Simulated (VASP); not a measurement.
# YSi2 (P6/mmm) in VASP: notebook, part 2 of 2

VASP 6.6.1. Earlier steps stand in the parts before.

## (3) Single point, PBEsol

This run uses another cell than the first one, of 18.43 Å³/atom.

Input file INCAR:

```
PREC = Accurate
ENCUT = 520
EDIFF = 1E-6
ISMEAR = -1
SIGMA = 0.05
LREAL = False
LASPH = True
NELM = 80
ALGO = Normal
ISIF = 2
LWAVE = False
LCHARG = False
GGA = PS
NBANDS = 16
```

Input file KPOINTS:

```
regular mesh
0
Gamma
  6 6 5
```

Input file POSCAR:

```
YSi2
1.0
    4.0206922680      0.0000000000      0.0000000000
   -2.0103461340      3.4820216449      0.0000000000
    0.0000000000      0.0000000000      3.9497395198
Y Si
1 2
Direct
    0.0000000000      0.0000000000      0.0000000000
    0.3333333333      0.6666666667      0.5000000000
    0.6666666667      0.3333333333      0.5000000000
```

Potentials or basis: VASP PAW PBE potentials, release 64 (Y_sv, Si).

On the command line:

```bash
$ cat potpaw_PBE.64/Y_sv/POTCAR potpaw_PBE.64/Si/POTCAR > POTCAR
$ mpirun -np 1 vasp_std > vasp.out
```

OUTCAR:

```text
PREC = Accurate
   ENCUT = 520
   EDIFF = 1E-6
   ISMEAR = -1
   LREAL = False
   LASPH = True
   NELM = 80
   ISIF = 2
   GGA = PS

 ion  position               nearest neighbor table
   1  0.000  0.000  0.000-   2 3.05   3 3.05   2 3.05   3 3.05   3 3.05   3 3.05   2 3.05   2 3.05
                             3 3.05   3 3.05   2 3.05   2 3.05
   2  0.333  0.667  0.500-   3 2.32   3 2.32   3 2.32   1 3.05   1 3.05   1 3.05   1 3.05   1 3.05
                             1 3.05
   3  0.667  0.333  0.500-   2 2.32   2 2.32   2 2.32   1 3.05   1 3.05   1 3.05   1 3.05   1 3.05
                             1 3.05

  LATTYP: Found a hexagonal cell.
 ALAT       =     4.0206922680
 C/A-ratio  =     0.9823531015

  Lattice vectors:

 A1 = (   4.0206922680,   0.0000000000,   0.0000000000)
 A2 = (  -2.0103461340,   3.4820216449,   0.0000000000)
 A3 = (   0.0000000000,   0.0000000000,   3.9497395198)

Analysis of symmetry for initial positions (statically):
=====================================================================
 Subroutine PRICEL returns:
 Original cell was already a primitive cell.

 Routine SETGRP: Setting up the symmetry group for a
 hexagonal supercell.

 Subroutine GETGRP returns: Found 24 space group operations
 (whereof 24 operations were pure point group operations)
 out of a pool of 24 trial point group operations.

The static configuration has the point symmetry D_6h.

Analysis of symmetry for dynamics (positions and initial velocities):
=====================================================================
 Subroutine PRICEL returns:
 Original cell was already a primitive cell.

 Routine SETGRP: Setting up the symmetry group for a
 hexagonal supercell.

 Subroutine GETGRP returns: Found 24 space group operations
 (whereof 24 operations were pure point group operations)
 out of a pool of 24 trial point group operations.

The dynamic configuration has the point symmetry D_6h.

 Subroutine INISYM returns: Found 24 space group operations
 (whereof 24 operations are pure point group operations),
 and found     1 'primitive' translations

----------------------------------------------------------------------------------------

                                     Primitive cell

  volume of cell :      55.2969

  direct lattice vectors                    reciprocal lattice vectors
     4.020692268  0.000000000  0.000000000     0.248713389  0.143594742  0.000000000
    -2.010346134  3.482021645  0.000000000     0.000000000  0.287189484  0.000000000
     0.000000000  0.000000000  3.949739520     0.000000000  0.000000000  0.253181253

  length of vectors
     4.020692268  4.020692268  3.949739520     0.287189484  0.287189484  0.253181253

  position of ions in fractional coordinates (direct lattice)
     0.000000000  0.000000000  0.000000000
     0.333333333  0.666666667  0.500000000
     0.666666667  0.333333333  0.500000000

  ion indices of the primitive-cell ions
   primitive index   ion index
                 1           1
                 2           2
                 3           3

----------------------------------------------------------------------------------------

 KPOINTS: regular mesh

Automatic generation of k-mesh.
 Grid dimensions read from file:
 generate k-points for:    6    6    5

 Generating k-lattice:

  Cartesian coordinates                     Fractional coordinates (reciprocal lattice)
     0.041452231  0.023932457  0.000000000     0.166666667  0.000000000  0.000000000
     0.000000000  0.047864914  0.000000000     0.000000000  0.166666667  0.000000000
     0.000000000  0.000000000  0.050636251     0.000000000  0.000000000  0.200000000

  Length of vectors
     0.047864914  0.047864914  0.050636251

  Shift w.r.t. Gamma in fractional coordinates (k-lattice)
     0.000000000  0.000000000  0.000000000

 Subroutine IBZKPT returns following result:
 ===========================================

 Found     21 irreducible k-points:

 Following reciprocal coordinates:
            Coordinates               Weight
  0.000000  0.000000  0.000000      1.000000
  0.166667  0.000000  0.000000      6.000000
  0.333333  0.000000  0.000000      6.000000
  0.500000  0.000000  0.000000      3.000000
  0.166667  0.166667  0.000000      6.000000
  0.333333  0.166667  0.000000     12.000000
[... 13 lines left out ...]
  0.333333  0.166667  0.400000     24.000000
  0.333333  0.333333  0.400000      4.000000
   k-points           NKPTS =     21   k-points in BZ     NKDIM =     21   number of bands    NBANDS=     16
   number of dos      NEDOS =    301   number of ions     NIONS =      3
   total plane-waves  NPLWV =  27000
   dimension x,y,z NGX =    30 NGY =   30 NGZ =   30
   dimension x,y,z NGXF=    60 NGYF=   60 NGZF=   60
   ions per type =               1   2
   NGX,Y,Z   is equivalent  to a cutoff of  12.40, 12.40, 12.63 a.u.
   NGXF,Y,Z  is equivalent  to a cutoff of  24.81, 24.81, 25.25 a.u.
 SYSTEM =  unknown system
   PREC   = accura    normal or accurate (medium, high low for compatibility)
   ISTART =      0    job   : 0-new  1-cont  2-samecut
   ICHARG =      2    charge: 1-file 2-atom 10-const
   ISPIN  =      1    spin polarized calculation?
   LNONCOLLINEAR =      F non collinear calculations
   LSORBIT =      F    spin-orbit coupling
   LASPH  =      T    aspherical Exc in radial PAW
   ENCUT  =  520.0 eV  38.22 Ry    6.18 a.u.   7.48  7.48  7.34*2*pi/ulx,y,z
   NELM   =     80;   NELMIN=  2; NELMDL= -5     # of ELM steps
   EDIFF  = 0.1E-05   stopping-criterion for ELM
   LREAL  =      F    real-space projection
   EDIFFG = 0.1E-04   stopping-criterion for IOM
   NSW    =      0    number of steps for IOM
   IBRION =     -1    ionic relax: 0-MD 1-quasi-New 2-CG
   NFREE  =      0    steps in history (QN), initial steepest desc. (CG)
   ISIF   =      2    stress and relaxation
   ISYM   =      2    0-nonsym 1-usesym 2-fastsym
   POTIM  = 0.5000    time-step for ionic-motion
   TEBEG  =    0.0;   TEEND  =   0.0 temperature during run
   PSTRESS=    0.0 pullay stress
   NELECT =      19.0000    total number of electrons
   NUPDOWN=      -1.0000    fix difference up-down
   EMIN   =  10.00;   EMAX   =-10.00  energy-range for DOS
   EFERMI =   0.00;   METHOD = LEGACY
   ISMEAR =    -1;   SIGMA  =   0.05  broadening in eV -4-tet -1-fermi 0-gaus
   EFERMI_NEDOS =   21; number of points for ismear=-14 and -15
   IALGO  =     38    algorithm
   IMIX   =      4    mixing-type and parameters
     AMIX     =   0.40;   BMIX     =  1.00
     AMIX_MAG =   1.60;   BMIX_MAG =  1.00
  volume/ion in A,a.u.               =      18.43       124.39
  Fermi-wavevector in a.u.,A,eV,Ry     =   1.146637  2.166829 17.888605  1.314775
  Thomas-Fermi vector in A             =   2.283320
   LORBIT       =      0    0 simple, 1 ext, 2 COOP (PROOUT), +10 PAW based schemes
   GGA     = PS    functional components
   LHFCALC =     F    Hartree Fock is set to
   AEXX    =    0.0000 exact exchange contribution
   IVDW    =     0    specifies the selected vdW correction
   LEPSILON=     F    determine dielectric tensor
   LRPA    =     F    only Hartree local field effects (RPA)
 non-spin polarized calculation
  energy-cutoff  :      520.00
  volume of cell :       55.30
 maximum number of plane-waves:      1513
 NGX is ok and might be reduce to    30
   NGX = 15   NGY = 15   NGZ = 15

 number of electron      19.0000001 magnetization

 Free energy of the ion-electron system (eV)
  ---------------------------------------------------
  ext. energy  EPLUGINS =         0.00000000
  ---------------------------------------------------
  free energy    TOTEN  =       -20.17055654 eV

  energy without entropy =      -20.15457232  energy(sigma->0) =      -20.16256443

 E-fermi :   7.3790     XC(G=0): -10.8055

 val. band max:        7.3648948955   @ k =   0.1667   0.0000   0.0000
 cond. band min:       7.4042850221   @ k =   0.1667   0.0000   0.4000
 fundamental gap:      0.0393901267
 Fermi energy:         7.3789949417

 k-point     1 :       0.0000    0.0000    0.0000
  band No.  band energies     occupation
      1     -35.1410      2.00000
      2     -15.2139      2.00000
      3     -15.1509      2.00000
      4     -15.1509      2.00000
      5      -5.0343      2.00000
      6       3.8143      2.00000
[... 376 lines left out ...]
      3     -15.2604      2.00000
      4     -15.2604      2.00000
      5      -1.7580      2.00000
      6      -1.7580      2.00000
[... 8 lines left out ...]
     15      11.3804      0.00000
     16      12.5011      0.00000

------------------------ aborting loop because EDIFF is reached ----------------------------------------

  FORCE on cell =-STRESS in cart. coord.  units (eV):
  Direction    XX          YY          ZZ          XY          YZ          ZX
  --------------------------------------------------------------------------------------
  -------------------------------------------------------------------------------------
  Total        0.4023700      0.4023700      0.2600126      0.0000000      0.0000000      0.0000000
  in kB       11.6583046     11.6583046      7.5336302      0.0000000      0.0000000      0.0000000
  external PRESSURE =      10.2834131 kB  Pullay stress =       0.0000000 kB

 VOLUME and BASIS-vectors are now :
 -----------------------------------------------------------------------------
  energy-cutoff  :      520.00
  volume of cell :       55.30
      direct lattice vectors                 reciprocal lattice vectors
     4.020692268  0.000000000  0.000000000     0.248713389  0.143594742  0.000000000
    -2.010346134  3.482021645  0.000000000     0.000000000  0.287189484  0.000000000
     0.000000000  0.000000000  3.949739520     0.000000000  0.000000000  0.253181253

 POSITION                                       TOTAL-FORCE (eV/Angst)
 -----------------------------------------------------------------------------------
      0.00000      0.00000      0.00000        -0.000000      0.000000      0.000000
     -0.00000      2.32135      1.97487         0.000000      0.000000      0.000000
      2.01035      1.16067      1.97487        -0.000000      0.000000      0.000000
 -----------------------------------------------------------------------------------
    total drift:                                0.000000     -0.000000      0.000000

  FREE ENERGIE OF THE ION-ELECTRON SYSTEM (eV)
  ---------------------------------------------------
  free  energy   TOTEN  =       -20.1705565399 eV

  energy  without entropy=      -20.1545723229  energy(sigma->0) =      -20.16256443
```

stdout:

```text
POSCAR found type information on POSCAR Y Si
 POSCAR found :  2 types and       3 ions
 scaLAPACK will be used
 -----------------------------------------------------------------------------
|                                                                             |
|                                                                             |
|     You enforced a specific xc type in the INCAR file but a different       |
|     I HOPE YOU KNOW WHAT YOU ARE DOING!                                     |
|                                                                             |
 -----------------------------------------------------------------------------

 LDA part: xc-table for (Slater+PW92), standard interpolation
 POSCAR, INCAR and KPOINTS ok, starting setup
 FFT: planning ... GRIDC
 FFT: planning ... GRID_SOFT
 FFT: planning ... GRID
 WAVECAR not read
 entering main loop
```

Run time: 9.7 s. Hardware: 1 thread of Intel Xeon 6975P-C (Granite Rapids), shared host; peak memory 0.18 GiB.

What came out:

```yaml
Free_energy: -20.1706 eV
Pressure: 1.0 GPa
Band_gap_on_the_k_mesh: zero (an odd number of electrons rules out a gap without spin polarisation)
```

Caveat: the PAW data sets were made with another functional, which shifts forces and pressure a little.

## (4) Single point, PBEsol

Input file INCAR:

```
ALGO     = Normal         # electronic algorithm
EDIFF    = 1E-7           # SCF threshold, eV
ENCUT    = 520            # plane-wave cutoff, eV
GGA      = PS             # functional
ISIF     = 2              # what is computed and relaxed
ISMEAR   = -1             # smearing method
LASPH    = True           # aspherical terms in the spheres
LCHARG   = False          # write CHGCAR
LREAL    = False          # projectors in reciprocal space
LWAVE    = False          # write WAVECAR
NBANDS   = 16             # bands
NELM     = 100            # most SCF steps
PREC     = Accurate       # precision mode
SIGMA    = 0.05           # smearing width, eV
```

Input file KPOINTS:

```
k-points
0
Gamma
  6 6 5
```

Input file POSCAR:

```
YSi2
1.0
    4.0341846251      0.0000000000      0.0000000000
   -2.0170923125      3.4937063689      0.0000000000
    0.0000000000      0.0000000000      3.9629937786
Y Si
1 2
Direct
    0.0000000000      0.0000000000      0.0000000000
    0.3333333333      0.6666666667      0.5000000000
    0.6666666667      0.3333333333      0.5000000000
```

On the command line:

```bash
$ cat potpaw_PBE.64/Y_sv/POTCAR potpaw_PBE.64/Si/POTCAR > POTCAR
$ mpirun -np 1 vasp_std > vasp.out
```

Wall time 12 s (1 thread of Intel Xeon 6975P-C (Granite Rapids), shared host); peak memory 0.18 GiB.

The run converged. Its results:

```
Free energy            : -20.1724 eV
Pressure               : 0.0 GPa
Band gap on the k mesh : zero (an odd number of electrons rules out a gap without spin polarisation)
```

Levels at points of the mesh, in eV from the Fermi level:
| k point | band 8 | band 9 | band 10 | band 11 | band 12 | band 13 |
| --- | --- | --- | --- | --- | --- | --- |
| (0.00, 0.00, 0.00) | -2.33 | -1.59 | -1.10 | 0.95 | 0.95 | 2.48 |
| (0.50, 0.00, 0.00) | -2.78 | -2.58 | 0.84 | 1.45 | 2.62 | 2.96 |

Caveat: the PAW data sets were made with another functional, which shifts forces and pressure a little.

## (5) Single point, PBEsol

This run uses another cell than the first one, of 18.80 Å³/atom.

Input file INCAR:

```
SYSTEM = YSi2
ALGO = Normal
EDIFF = 1E-6
ENCUT = 520
GGA = PS
ISIF = 2
ISMEAR = -1
LASPH = .TRUE.
LCHARG = .FALSE.
LREAL = .FALSE.
LWAVE = .FALSE.
NBANDS = 16
NELM = 60
PREC = Accurate
SIGMA = 0.05
```

Input file KPOINTS:

```
k-points
0
G
  6 6 5
  0 0 0
```

Input file POSCAR:

```
YSi2
1.0
    4.0475873303      0.0000000000      0.0000000000
   -2.0237936651      3.5053134520      0.0000000000
    0.0000000000      0.0000000000      3.9761599676
Y Si
1 2
Direct
    0.0000000000      0.0000000000      0.0000000000
    0.3333333333      0.6666666667      0.5000000000
    0.6666666667      0.3333333333      0.5000000000
```

On the command line:

```bash
$ cat potpaw_PBE.64/Y_sv/POTCAR potpaw_PBE.64/Si/POTCAR > POTCAR
$ mpirun -np 1 vasp_std > vasp.out
```

Run time: 9.4 s. Hardware: 1 thread of Intel Xeon 6975P-C (Granite Rapids), shared host; peak memory 0.18 GiB.

Results (log left out):

```yaml
Free_energy: -20.1710 eV
Pressure: -0.9 GPa
Band_gap_on_the_k_mesh: zero (an odd number of electrons rules out a gap without spin polarisation)
```

Stress tensor (GPa, compression positive):
```
-0.99  0.00  0.00
 0.00 -0.99  0.00
 0.00  0.00 -0.71
```

Levels at points of the mesh, in eV from the Fermi level:
```tsv
k point	band 6	band 7	band 8	band 9	band 10	band 11	band 12	band 13	band 14	band 15
(0.00, 0.00, 0.00)	-3.51	-3.51	-2.32	-1.56	-1.14	0.95	0.95	2.46	2.46	3.66
(0.50, 0.00, 0.00)	-8.88	-4.03	-2.76	-2.55	0.84	1.45	2.58	2.93	3.03	3.40
```

Caveat: the PAW data sets were made with another functional, which shifts forces and pressure a little.

## (6) Summary

```csv
cell,gap on the mesh (eV),pressure (GPa)
"a = 4.034, b = 4.034, c = 3.963 Å, angles 90.0, 90.0, 120.0°, 3 atoms",none,0.0
"a = 4.021, b = 4.021, c = 3.950 Å, angles 90.0, 90.0, 120.0°, 3 atoms",none,1.0
"a = 4.048, b = 4.048, c = 3.976 Å, angles 90.0, 90.0, 120.0°, 3 atoms",none,-0.9
```

Alike in all rows: task single point; level PBEsol; potentials or basis VASP PAW PBE potentials, release 64 (Y_sv, Si); no spin polarisation; k mesh 6 × 6 × 5; cutoff (eV) 520; smearing fermi-dirac 0.05 eV.

Caveats: the PAW data sets were made with another functional, which shifts forces and pressure a little.

Total energies depend on the potentials used, so only differences within one code and one set of settings carry meaning.
